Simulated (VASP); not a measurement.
Data:

```xyz
4
Lattice="4.1219 0.0000 0.0000 0.0000 4.1219 0.0000 0.0000 0.0000 5.9057" Properties=species:S:1:pos:R:3 pbc="T T T"
Zn     2.0609     2.0609     2.9529
Cd     0.0000     4.1219     0.0000
Se     4.1219     2.0609     4.2892
Se     2.0609     4.1219     1.6165
```

Level of theory: PBEsol GGA with spin-orbit coupling, VASP's PBE PAW potentials (set 64) (plane waves; VASP). Run with 400 eV cut-off, 5×5×4 Γ-centred mesh, Gaussian smearing of 0.050 eV, potentials Zn Cd Se.

The job: ZnCdSe₂ (space group P-4m2), 4 atoms, PBEsol+SOC, static run, 400 eV, 5×5×4 Γ-centred mesh, then bands along nine high-symmetry lines of 5 points each. Roughly how much core time does it take on a busy server core?

About 6 core-minutes (one run on a shared machine, a rough figure). It had 21 irreducible k-points on the mesh, 44 bands, up to 3686 plane-wave coefficients per band (both spinor components together) and 13 electronic steps.

The structure comes from a computed database's ZnCdSe2 entry (P-4m2); how it stands against other phases isn't given here. It was relaxed first.
